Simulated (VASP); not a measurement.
VASP runs on Hf (hcp) share one base input (LDA (Ceperley-Alder, Perdew-Zunger), plane waves, VASP's LDA PAW potentials (set 64)) and change the settings named in each case.

**KPOINTS**
```
kpoints
0
gamma
 11 11 6
0 0 0
```

INCAR:
```
SYSTEM  =  Hf
PREC  =  Accurate; ENCUT  =  550; LREAL  =  .FALSE.
LASPH  =  .TRUE.
EDIFF  =  1E-7; NELM  =  100; ALGO  =  Normal
LMAXMIX  =  6
ISMEAR  =  1; SIGMA  =  0.1
ISIF  =  2
LWAVE  =  .FALSE.; LCHARG  =  .FALSE.
```

File POSCAR:
```
Hf
1
    1.5950000000    -2.7626210000     0.0000000000
    1.5950000000     2.7626210000     0.0000000000
    0.0000000000     0.0000000000     5.0500000000
Hf
2
Direct
  0.3333330000   0.6666670000   0.2500000000
  0.6666670000   0.3333330000   0.7500000000
```

POTCAR, in this order: Hf_pv (LDA.64 set). Program: vasp_std.

```csv
change,E (eV/atom),P (GPa),−TS (eV),electronic steps
base run,-10.6600,-7.10,-0.0019,12
"NBANDS = 11, NEDOS = 601",(withheld),(withheld),(withheld),(withheld)
"NBANDS = 12, NEDOS = 601",-10.6600,-7.09,-0.0019,13
"NBANDS = 14, NEDOS = 601",-10.6600,-7.10,-0.0019,12
"NBANDS = 18, NEDOS = 601",-10.6600,-7.10,-0.0019,12
"NBANDS = 26, NEDOS = 601",-10.6600,-7.09,-0.0019,12
"NBANDS = 42, NEDOS = 601",-10.6600,-7.09,-0.0019,12
"NBANDS = 74, NEDOS = 601",-10.6600,-7.09,-0.0019,12
"NBANDS = 138, NEDOS = 601",-10.6600,-7.09,-0.0019,11
```

Question: Complete the blanks.

Answer: 
- NBANDS = 11, NEDOS = 601, E (eV/atom): -10.6563
- NBANDS = 11, NEDOS = 601, P (GPa): -7.29
- NBANDS = 11, NEDOS = 601, −TS (eV): 0.0001
- NBANDS = 11, NEDOS = 601, electronic steps: 39

The compound is Hf in the hcp structure. The cell was not relaxed at this level.
